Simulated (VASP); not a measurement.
A cell of AuAl₂ (fluorite) near equilibrium:

```
CELL_PARAMETERS angstrom
      0.00000     3.02792     3.02792
      3.02792     0.00000     3.02792
      3.02792     3.02792     0.00000
ATOMIC_POSITIONS crystal
  Al 0.25000 0.25000 0.25000
  Al 0.75000 0.75000 0.75000
  Au 0.00000 0.00000 0.00000
```

The numbers are results of PBE GGA, VASP's PBE PAW potentials (set 64) (plane waves; VASP 6.6.1), not measurements.

```csv
run,ΔE (meV/atom),σxx,σyy,σzz,"largest shear component, with its sign (GPa)",largest force (eV/Å)
as it is,0.0,-0.07,-0.07,-0.07,0.00,0.000
after one change,5.1,-2.93,-2.93,-2.84,0.00,0.000
```
Stress is in GPa, positive when the cell is compressed. Both runs use an 8×8×8 k-mesh, whose convergence wasn't tested. In a metal, the small difference between σxx and σzz can depend strongly on mesh and smearing, so don't take a shear constant from it.

Question: Name the change that produced these shifts.
A) biaxial strain of +1.5 % in the xy plane
B) isotropic strain of -1.0 %
C) isotropic strain of -3.0 %
D) biaxial strain of -3.0 % in the xz plane

Answer: A, biaxial strain of +1.5 % in the xy plane

The compound is AuAl2 in the fluorite structure. The electron count is odd and the run is not spin-polarised, which forces a metal.
